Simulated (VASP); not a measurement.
Input:

Sb is taken in the trigonal space group R-3m, hexagonal axes (No. 166), Pearson symbol hR2. Lattice parameters: a = b = 4.3859 Å, c = 11.4503 Å, α = β = 90.00°, γ = 120.00°. Sb on 6c sees 3 Sb at 2.952 Å and 3 Sb at 3.420 Å (octahedral). (Neighbours: up to the widest gap in distance over summed covalent radii, below 1.35, at either atom.)
(The calculation used a cell of 2 atoms; values per cell refer to that cell.)

The numbers are results of PBE GGA, VASP's PBE PAW potentials (set 64) (plane waves; VASP), not measurements. Run with 480 eV cut-off, 8×8×8 Γ-centred mesh, Gaussian smearing of 0.050 eV, potentials Sb.

Each relaxation starts from this cell; other phases were not tried.

**Question.** The cell is relaxed at 1 GPa. What happens?

**Answer.** The volume per atom goes from 31.79 to 30.98 Å³ (-2.6 %), and the cell becomes a = b = 4.3629 Å, c = 11.2752 Å, α = β = 90.00°, γ = 120.00°, space group R-3m.

**Question.** The cell is relaxed at 20 GPa. What happens?

**Answer.** The volume per atom goes from 31.79 to 24.15 Å³ (-24.0 %), and the cell becomes a = b = c = 2.891 Å, α = β = γ = 90.00° with one atom per cell: within the relaxation's tolerance the A7 distortion is gone and Sb is simple cubic, space group Pm-3m.

Failed runs are left out, and for metals the shear rows, which the mesh's noise covers.

The compound is Sb in the a7 structure.
